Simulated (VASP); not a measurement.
```xyz
2
Lattice="1.3634 -2.3615 0.0000 1.3634 2.3615 0.0000 0.0000 0.0000 4.4172" Properties=species:S:1:pos:R:3 pbc="T T T"
Re     1.3634     0.7872     1.1043
Re     1.3634    -0.7872     3.3129
```

Level of theory: PBEsol GGA, VASP's PBE PAW potentials (set 64) (plane waves; VASP 6.6.1). Settings: 500 eV cut-off, 15×15×8 Γ-centred mesh, first-order Methfessel-Paxton smearing of 0.10 eV, potentials Re.

Energy and stress use the plane-wave basis of the starting cell. The starting cell is already compressed: its calculated pressure is 9.9 GPa.

### Question
The ions, cell shape and volume at an external pressure of 20.0 GPa are relaxed. Predict the relaxed structure.

### Answer

```xyz
2
Lattice="1.3537 -2.3446 0.0000 1.3537 2.3446 0.0000 0.0000 0.0000 4.3859" Properties=species:S:1:pos:R:3 pbc="T T T"
Re     1.3537     0.7815     1.0965
Re     1.3537    -0.7815     3.2894
```
Space group P6_3/mmc (194), at a tolerance of 0.03 Å.

### Question
How do energy and volume change from the first to the last step?

### Answer
The energy (σ→0) changes by +27.9 meV/atom and the volume by -2.1 %, in 4 ionic steps.

The crystal is elemental Re in the hcp structure. This run relaxes it under an external pressure of 20 GPa. Symmetry was kept, so distortions that lower it aren't found.
